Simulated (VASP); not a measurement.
All values below come from PBE GGA with D3 dispersion (Becke-Johnson damping), VASP's PBE PAW potentials (set 64) (plane waves; VASP 6.6.1).

Input for VASP

INCAR:
```
SYSTEM = CdI2 monolayer
PREC = Normal; ENCUT = 400; LREAL = .False.
LASPH = .True.
EDIFF = 1E-5; NELM = 100; NELMIN = 4
ALGO = Normal; LMAXMIX = 4
ISMEAR = 0; SIGMA = 0.05
GGA = PE; IVDW = 12
IBRION = 2; NSW = 50; ISIF = 4
EDIFFG = -0.03
LWAVE = .True.; LCHARG = .False.
```

**KPOINTS**
```
K-points
0
gamma
 12 12 1
0 0 0
```

POSCAR:
```
CdI2 monolayer
1.0
  4.2504558321   0.0000000000   0.0000000000
 -2.1252279161   3.6810030183   0.0000000000
  0.0000000000   0.0000000000  19.3956521614
I Cd
2 1
Direct
  0.6666670000   0.3333330000   0.4120250000
  0.3333330000   0.6666670000   0.5879750000
  0.0000000000   0.0000000000   0.5000000000
```

POTCAR, in this order: I Cd (PBE.64 set). Program: vasp_std.

Question: What will the output report for the number of irreducible k-points (NKPTS), largest plane-wave count, number of space-group operations, FFT grid (NGX, NGY, NGZ)?

Answer: 
| Property | Result |
|---|---|
| number of irreducible k-points (NKPTS) | 19 |
| largest plane-wave count | 5541 |
| number of space-group operations | 12 |
| FFT grid (NGX, NGY, NGZ) | 24 × 24 × 96 |

The cell is a sheet with vacuum, built from CdI2 (1T layered).
